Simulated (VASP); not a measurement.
# CuAgS2 (P3m1) in VASP: band structure with BEEF-vdW

Aim: the band structure of CuAgS2 with BEEF-vdW.

All numbers are computed with VASP 6.6.1; they aren't measurements. Logs are shortened: lines on timing, memory, paths and dates and some standing lists are left out, and cuts for length are marked.

## Step 1: Starting point

The structure is trigonal, space group P3m1 (No. 156). Conventional cell: a = 4.024 Å, b = 4.024 Å, c = 6.619 Å, α = 90.00°, β = 90.00°, γ = 120.00°. Cu (site symmetry 3m) is surrounded by 4 S at 2.49 to 2.51 Å. Ag (site symmetry 3m) is surrounded by 4 S at 2.42 to 2.45 Å. Around S (site symmetry 3m) lie 3 Ag at 2.45 Å and 1 Cu at 2.51 Å. Around S (site symmetry 3m) lie 1 Ag at 2.42 Å and 3 Cu at 2.49 Å.

The cell was built by a generator and needn't be a form met in nature.

## Step 2: Band structure, BEEF-vdW

POSCAR reads:

```
CuAgS2
1.0
    4.0242652000      0.0000000000      0.0000000000
   -2.0121326000      3.4851159000      0.0000000000
    0.0000000000      0.0000000000      6.6190350100
Cu Ag S
1 1 2
Cartesian
   -0.0000000201      2.3234106116      3.2910736301
    2.0121326201      1.1617052884      6.6142794319
   -0.0000000201      2.3234106116      0.7793249835
    2.0121326201      1.1617052884      4.1949059055
```

INCAR.step1 reads:

```
PREC = Accurate
ENCUT = 520
EDIFF = 1E-6
ISMEAR = -1
SIGMA = 0.05
LREAL = False
LASPH = True
NELM = 100
ALGO = Fast
ISIF = 2
LWAVE = False
LCHARG = True
LMAXMIX = 4
GGA = BF
LUSE_VDW = True
ZAB_VDW = -1.8867
NBANDS = 25
```

KPOINTS.step1 reads:

```
regular mesh
0
Gamma
  8 8 4
```

INCAR.step2 reads:

```
PREC = Accurate
ENCUT = 520
EDIFF = 1E-6
ISMEAR = 0
SIGMA = 0.05
LREAL = False
LASPH = True
NELM = 100
ALGO = Fast
ISIF = 2
LWAVE = False
LCHARG = False
LMAXMIX = 4
GGA = BF
LUSE_VDW = True
ZAB_VDW = -1.8867
NBANDS = 25
ICHARG = 11
```

KPOINTS.step2 reads:

```
path GMKGALHA,LM,KH
20
line-mode
reciprocal
 0.0000000000  0.0000000000  0.0000000000  G
 0.5000000000  0.0000000000  0.0000000000  M

 0.5000000000  0.0000000000  0.0000000000  M
 0.3333333333  0.3333333333  0.0000000000  K

 0.3333333333  0.3333333333  0.0000000000  K
 0.0000000000  0.0000000000  0.0000000000  G

 0.0000000000  0.0000000000  0.0000000000  G
 0.0000000000  0.0000000000  0.5000000000  A

 0.0000000000  0.0000000000  0.5000000000  A
 0.5000000000  0.0000000000  0.5000000000  L

 0.5000000000  0.0000000000  0.5000000000  L
 0.3333333333  0.3333333333  0.5000000000  H

 0.3333333333  0.3333333333  0.5000000000  H
 0.0000000000  0.0000000000  0.5000000000  A

 0.5000000000  0.0000000000  0.5000000000  L
 0.5000000000  0.0000000000  0.0000000000  M

 0.3333333333  0.3333333333  0.0000000000  K
 0.3333333333  0.3333333333  0.5000000000  H
```

Potentials or basis: VASP PAW PBE potentials, release 64 (Cu, Ag, S).

The run is started by

```console
> cat potpaw_PBE.64/Cu/POTCAR potpaw_PBE.64/Ag/POTCAR potpaw_PBE.64/S/POTCAR > POTCAR
> cp INCAR.step1 INCAR
> cp KPOINTS.step1 KPOINTS
> mpirun -np 1 vasp_std > vasp.out
> cp INCAR.step2 INCAR
> cp KPOINTS.step2 KPOINTS
> mpirun -np 1 vasp_std > vasp.out
```

OUTCAR:

```text
PREC = Accurate
   ENCUT = 520
   EDIFF = 1E-6
   ISMEAR = 0
   LREAL = False
   LASPH = True
   NELM = 100
   ISIF = 2
   GGA = BF
   ICHARG = 11

 ion  position               nearest neighbor table
   1  0.333  0.667  0.497-   4 2.49   4 2.49   4 2.49   3 2.51
   2  0.667  0.333  0.999-   4 2.42   3 2.45   3 2.45   3 2.45
   3  0.333  0.667  0.118-   2 2.45   2 2.45   2 2.45   1 2.51
   4  0.667  0.333  0.634-   2 2.42   1 2.49   1 2.49   1 2.49

  LATTYP: Found a hexagonal cell.
 ALAT       =     4.0242652000
 C/A-ratio  =     1.6447810174

  Lattice vectors:

 A1 = (   4.0242652000,   0.0000000000,   0.0000000000)
 A2 = (  -2.0121326000,   3.4851159000,   0.0000000000)
 A3 = (   0.0000000000,   0.0000000000,   6.6190350100)

Analysis of symmetry for initial positions (statically):
=====================================================================
 Subroutine PRICEL returns:
 Original cell was already a primitive cell.

 Routine SETGRP: Setting up the symmetry group for a
 hexagonal supercell.

 Subroutine GETGRP returns: Found  6 space group operations
 (whereof  6 operations were pure point group operations)
 out of a pool of 24 trial point group operations.

The static configuration has the point symmetry C_3v.

Analysis of symmetry for dynamics (positions and initial velocities):
=====================================================================
 Subroutine PRICEL returns:
 Original cell was already a primitive cell.

 Routine SETGRP: Setting up the symmetry group for a
 hexagonal supercell.

 Subroutine GETGRP returns: Found  6 space group operations
 (whereof  6 operations were pure point group operations)
 out of a pool of 24 trial point group operations.

The dynamic configuration has the point symmetry C_3v.

 Subroutine INISYM returns: Found  6 space group operations
 (whereof  6 operations are pure point group operations),
 and found     1 'primitive' translations

----------------------------------------------------------------------------------------

                                     Primitive cell

  volume of cell :      92.8322

  direct lattice vectors                    reciprocal lattice vectors
     4.024265200  0.000000000  0.000000000     0.248492570  0.143467252  0.000000000
    -2.012132600  3.485115900  0.000000000     0.000000000  0.286934503  0.000000000
     0.000000000  0.000000000  6.619035010     0.000000000  0.000000000  0.151079424

  length of vectors
     4.024265200  4.024265205  6.619035010     0.286934504  0.286934503  0.151079424

  position of ions in fractional coordinates (direct lattice)
     0.333333330  0.666666670  0.497213510
     0.666666670  0.333333330  0.999281530
     0.333333330  0.666666670  0.117739970
     0.666666670  0.333333330  0.633763970

  ion indices of the primitive-cell ions
   primitive index   ion index
                 1           1
                 2           2
                 3           3
                 4           4

----------------------------------------------------------------------------------------

 KPOINTS: path GMKGALHA,LM,KH

Interpolating k-points between supplied coordinates.

 Line segments in fractional coordinates (reciprocal lattice):
    0.000000  0.000000  0.000000  ...  0.500000  0.000000  0.000000
    0.500000  0.000000  0.000000  ...  0.333333  0.333333  0.000000
    0.333333  0.333333  0.000000  ...  0.000000  0.000000  0.000000
    0.000000  0.000000  0.000000  ...  0.000000  0.000000  0.500000
    0.000000  0.000000  0.500000  ...  0.500000  0.000000  0.500000
    0.500000  0.000000  0.500000  ...  0.333333  0.333333  0.500000
    0.333333  0.333333  0.500000  ...  0.000000  0.000000  0.500000
    0.500000  0.000000  0.500000  ...  0.500000  0.000000  0.000000
    0.333333  0.333333  0.000000  ...  0.333333  0.333333  0.500000

 Generated    20 points on each line segment, for a total of    180 k-points:

 Following reciprocal coordinates:
            Coordinates               Weight
  0.000000  0.000000  0.000000      0.005556
  0.026316  0.000000  0.000000      0.005556
  0.052632  0.000000  0.000000      0.005556
  0.078947  0.000000  0.000000      0.005556
  0.105263  0.000000  0.000000      0.005556
  0.131579  0.000000  0.000000      0.005556
[... 16 lines left out ...]
  0.482456  0.035088  0.000000      0.005556
  0.473684  0.052632  0.000000      0.005556
 [... further k-points ...]
   k-points           NKPTS =    180   k-points in BZ     NKDIM =    180   number of bands    NBANDS=     25
   number of dos      NEDOS =    301   number of ions     NIONS =      4
   total plane-waves  NPLWV =  45000
   dimension x,y,z NGX =    30 NGY =   30 NGZ =   50
   dimension x,y,z NGXF=    60 NGYF=   60 NGZF=  100
   ions per type =               1   1   2
   NGX,Y,Z   is equivalent  to a cutoff of  12.39, 12.39, 12.56 a.u.
   NGXF,Y,Z  is equivalent  to a cutoff of  24.79, 24.79, 25.12 a.u.
 SYSTEM =  unknown system
   PREC   = accura    normal or accurate (medium, high low for compatibility)
   ISTART =      0    job   : 0-new  1-cont  2-samecut
   ICHARG =     11    charge: 1-file 2-atom 10-const
   ISPIN  =      1    spin polarized calculation?
   LNONCOLLINEAR =      F non collinear calculations
   LSORBIT =      F    spin-orbit coupling
   LASPH  =      T    aspherical Exc in radial PAW
   ENCUT  =  520.0 eV  38.22 Ry    6.18 a.u.   7.48  7.48 12.31*2*pi/ulx,y,z
   NELM   =    100;   NELMIN=  2; NELMDL=  0     # of ELM steps
   EDIFF  = 0.1E-05   stopping-criterion for ELM
   LREAL  =      F    real-space projection
   EDIFFG = 0.1E-04   stopping-criterion for IOM
   NSW    =      0    number of steps for IOM
   IBRION =     -1    ionic relax: 0-MD 1-quasi-New 2-CG
   NFREE  =      0    steps in history (QN), initial steepest desc. (CG)
   ISIF   =      2    stress and relaxation
   ISYM   =      2    0-nonsym 1-usesym 2-fastsym
   POTIM  = 0.5000    time-step for ionic-motion
   TEBEG  =    0.0;   TEEND  =   0.0 temperature during run
   PSTRESS=    0.0 pullay stress
   NELECT =      34.0000    total number of electrons
   NUPDOWN=      -1.0000    fix difference up-down
   EMIN   =  10.00;   EMAX   =-10.00  energy-range for DOS
   EFERMI =   0.00;   METHOD = LEGACY
   ISMEAR =     0;   SIGMA  =   0.05  broadening in eV -4-tet -1-fermi 0-gaus
   EFERMI_NEDOS =   21; number of points for ismear=-14 and -15
   IALGO  =     68    algorithm
   IMIX   =      4    mixing-type and parameters
     AMIX     =   0.40;   BMIX     =  1.00
     AMIX_MAG =   1.60;   BMIX_MAG =  1.00
  volume/ion in A,a.u.               =      23.21       156.62
  Fermi-wavevector in a.u.,A,eV,Ry     =   1.171300  2.213437 18.666441  1.371945
  Thomas-Fermi vector in A             =   2.307746
   LORBIT       =      0    0 simple, 1 ext, 2 COOP (PROOUT), +10 PAW based schemes
   GGA     = BF    functional components
   LHFCALC =     F    Hartree Fock is set to
   AEXX    =    0.0000 exact exchange contribution
   IVDW_NL    =     1    kernel type
   BPARAM     = 6.3000
   IVDW    =     0    specifies the selected vdW correction
   LEPSILON=     F    determine dielectric tensor
   LRPA    =     F    only Hartree local field effects (RPA)
 non-spin polarized calculation
 RMM-DIIS sequential band-by-band and
 Gauss-broadening in eV      SIGMA  =   0.05
  energy-cutoff  :      520.00
  volume of cell :       92.83
 maximum number of plane-waves:      2539
 NGX is ok and might be reduce to    30

 number of electron      34.0000020 magnetization

 Free energy of the ion-electron system (eV)
  ---------------------------------------------------
  ext. energy  EPLUGINS =         0.00000000
  ---------------------------------------------------
  free energy    TOTEN  =        -4.63944200 eV

  energy without entropy =       -4.63517906  energy(sigma->0) =       -4.63731053

 E-fermi :   2.4793     XC(G=0):  -9.2064

 val. band max:        2.4781907949   @ k =   0.0526   0.0526   0.5000
 cond. band min:       2.4797852010   @ k =   0.3158   0.0000   0.0000
 fundamental gap:      0.0015944061
 Fermi energy:         2.4792603559

 k-point     1 :       0.0000    0.0000    0.0000
  band No.  band energies     occupation
      1     -10.1894      2.00000
      2      -9.6075      2.00000
      3      -2.5553      2.00000
      4      -2.5553      2.00000
      5      -2.0927      2.00000
      6      -1.6452      2.00000
[... 17 lines left out ...]
     24      10.9997      0.00000
     25      11.0515      0.00000

 k-point     2 :       0.0263    0.0000    0.0000
  band No.  band energies     occupation
      1     -10.1866      2.00000
      2      -9.6059      2.00000
      3      -2.5551      2.00000
      4      -2.5527      2.00000
      5      -2.0912      2.00000
      6      -1.6454      2.00000
[... 17 lines left out ...]
     24      11.0002      0.00000
     25      11.0405      0.00000

 k-point     3 :       0.0526    0.0000    0.0000
  band No.  band energies     occupation
      1     -10.1783      2.00000
      2      -9.6010      2.00000
      3      -2.5543      2.00000
      4      -2.5447      2.00000
      5      -2.0867      2.00000
      6      -1.6461      2.00000
[... 17 lines left out ...]
     24      10.9107      0.00000
     25      11.0573      0.00000

 k-point     4 :       0.0789    0.0000    0.0000
  band No.  band energies     occupation
      1     -10.1646      2.00000
      2      -9.5931      2.00000
      3      -2.5529      2.00000
      4      -2.5317      2.00000
      5      -2.0795      2.00000
      6      -1.6474      2.00000
[... 17 lines left out ...]
     24      10.8140      0.00000
     25      11.0825      0.00000

 k-point     5 :       0.1053    0.0000    0.0000
  band No.  band energies     occupation
      1     -10.1458      2.00000
      2      -9.5822      2.00000
      3      -2.5503      2.00000
      4      -2.5139      2.00000
      5      -2.0696      2.00000
      6      -1.6496      2.00000
[... 17 lines left out ...]
     24      10.6775      0.00000
     25      11.0142      0.00000

 k-point     6 :       0.1316    0.0000    0.0000
  band No.  band energies     occupation
      1     -10.1224      2.00000
      2      -9.5688      2.00000
      3      -2.5464      2.00000
      4      -2.4917      2.00000
      5      -2.0573      2.00000
      6      -1.6527      2.00000
[... 17 lines left out ...]
     24      10.5720      0.00000
     25      11.0439      0.00000
[... 393 lines left out ...]
 k-point    21 :       0.5000    0.0000    0.0000
  band No.  band energies     occupation
      1      -9.7321      2.00000
      2      -9.3752      2.00000
      3      -2.3532      2.00000
      4      -2.1651      2.00000
      5      -1.7935      2.00000
      6      -1.7070      2.00000
[... 17 lines left out ...]
     24      11.2555      0.00000
     25      11.7970      0.00000

 k-point    22 :       0.4912    0.0175    0.0000
  band No.  band energies     occupation
      1      -9.7317      2.00000
      2      -9.3751      2.00000
      3      -2.3519      2.00000
      4      -2.1650      2.00000
      5      -1.7932      2.00000
      6      -1.7056      2.00000
[... 17 lines left out ...]
     24      11.2573      0.00000
     25      11.8012      0.00000

 k-point    23 :       0.4825    0.0351    0.0000
  band No.  band energies     occupation
      1      -9.7307      2.00000
      2      -9.3746      2.00000
      3      -2.3478      2.00000
      4      -2.1646      2.00000
      5      -1.7924      2.00000
      6      -1.7012      2.00000
[... 17 lines left out ...]
     24      11.2615      0.00000
     25      11.8109      0.00000

 k-point    24 :       0.4737    0.0526    0.0000
  band No.  band energies     occupation
      1      -9.7290      2.00000
      2      -9.3738      2.00000
      3      -2.3412      2.00000
      4      -2.1638      2.00000
      5      -1.7912      2.00000
      6      -1.6938      2.00000
[... 17 lines left out ...]
     24      11.2663      0.00000
     25      11.8291      0.00000

 [... further k-points ...]

------------------------ aborting loop because EDIFF is reached ----------------------------------------

  FORCE on cell =-STRESS in cart. coord.  units (eV):
  Direction    XX          YY          ZZ          XY          YZ          ZX
  --------------------------------------------------------------------------------------
  -------------------------------------------------------------------------------------
  Total        1.0445562      1.0445562      1.3370357      0.0000000      0.0000000      0.0000000
  in kB       18.0278481     18.0278482     23.0757104      0.0000000      0.0000000      0.0000000
  external PRESSURE =      19.7104689 kB  Pullay stress =       0.0000000 kB

 VOLUME and BASIS-vectors are now :
 -----------------------------------------------------------------------------
  energy-cutoff  :      520.00
  volume of cell :       92.83
      direct lattice vectors                 reciprocal lattice vectors
     4.024265200  0.000000000  0.000000000     0.248492570  0.143467252  0.000000000
    -2.012132600  3.485115900  0.000000000     0.000000000  0.286934503  0.000000000
     0.000000000  0.000000000  6.619035010     0.000000000  0.000000000  0.151079424

 POSITION                                       TOTAL-FORCE (eV/Angst)
 -----------------------------------------------------------------------------------
     -0.00000      2.32341      3.29107        -0.000000     -0.000000      0.158681
      2.01213      1.16171      6.61428         0.000000      0.000000      0.383750
     -0.00000      2.32341      0.77932         0.000000     -0.000000      1.105480
      2.01213      1.16171      4.19491         0.000000     -0.000000     -1.647911
 -----------------------------------------------------------------------------------
    total drift:                                0.003472     -0.002004      0.048488

  FREE ENERGIE OF THE ION-ELECTRON SYSTEM (eV)
  ---------------------------------------------------
  free  energy   TOTEN  =        -4.6394420020 eV

  energy  without entropy=       -4.6351790607  energy(sigma->0) =       -4.63731053

Total vdW correction in eV:      6.4490947
```

Run time: 4.5 min. Hardware: 1 thread of AMD EPYC 9R45 (Zen 5), shared host; peak memory 0.75 GiB.

What came out:

```yaml
Band_gap_along_the_path: none (metal or under the smearing width)
```

Levels at the corners of the path, in eV from the Fermi level:
| point | band 16 | band 17 | band 18 | band 19 | band 20 | band 21 |
| --- | --- | --- | --- | --- | --- | --- |
| Γ | 0.83 | 0.92 | 0.92 | 2.42 | 4.15 | 7.53 |
| M | -1.13 | -0.31 | 0.10 | 4.56 | 5.35 | 5.98 |
| M | -1.13 | -0.31 | 0.10 | 4.56 | 5.35 | 5.98 |
| K | -0.89 | -0.75 | -0.61 | 5.54 | 5.61 | 6.73 |
| K | -0.89 | -0.75 | -0.61 | 5.54 | 5.61 | 6.73 |
| Γ | 0.83 | 0.92 | 0.92 | 2.42 | 4.15 | 7.53 |
| Γ | 0.83 | 0.92 | 0.92 | 2.42 | 4.15 | 7.53 |
| A | 0.35 | 0.63 | 0.63 | 3.85 | 4.20 | 6.74 |
| A | 0.35 | 0.63 | 0.63 | 3.85 | 4.20 | 6.74 |
| L | -0.57 | -0.39 | -0.39 | 4.39 | 4.76 | 6.35 |
| L | -0.57 | -0.39 | -0.39 | 4.39 | 4.76 | 6.35 |
| H | -1.08 | -0.46 | -0.27 | 5.10 | 6.00 | 6.67 |
| H | -1.08 | -0.46 | -0.27 | 5.10 | 6.00 | 6.67 |
| A | 0.35 | 0.63 | 0.63 | 3.85 | 4.20 | 6.74 |
| L | -0.57 | -0.39 | -0.39 | 4.39 | 4.76 | 6.35 |
| M | -1.13 | -0.31 | 0.10 | 4.56 | 5.35 | 5.98 |
| K | -0.89 | -0.75 | -0.61 | 5.54 | 5.61 | 6.73 |
| H | -1.08 | -0.46 | -0.27 | 5.10 | 6.00 | 6.67 |

Caveat: the log is that of the step along the path at fixed density, whose energy, stress, charges and moments have no meaning; the PAW data sets were made with another functional, which shifts forces and pressure a little; the run has no spin polarisation.
